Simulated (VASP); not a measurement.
CsPbI$_{3}$ (cubic perovskite): the lattice constant a from VASP (plane waves, PAW) at several levels of theory. Static lattice.

| level | lattice constant a (Å) |
|---|---|
| LDA | 6.160 |
| PBE | 6.409 |
| PBEsol | 6.262 |
| SCAN | 6.322 |
| r2SCAN | 6.351 |

The cell of the LDA run:

CsPbI$_{3}$ has the cubic space group Pm-3m (No. 221), the cubic perovskite structure, Pearson symbol cP5. Lattice parameters: a = b = c = 6.1605 Å, α = β = γ = 90.00°. Cs on 1a sees 12 I at 4.356 Å (cuboctahedral). Pb on 1b is coordinated by 6 I at 3.080 Å (octahedral). I on 3c sees 2 Pb at 3.080 Å and 4 Cs at 4.356 Å (octahedral). (Neighbours: up to the widest gap in distance over summed covalent radii, below 1.35, at either atom; cation-cation and far metal-metal contacts left out.)

Only levels that ran to the end are used. Left out are those held back, those with too coarse a band path, GW runs whose mesh misses a band edge, hybrids' fits of cells that aren't cubic and levels without matching references; a question may draw on a part of the rest.

The compound is CsPbI3 in the cubic perovskite structure, the ideal cubic form; the compound distorts at low or room temperature.
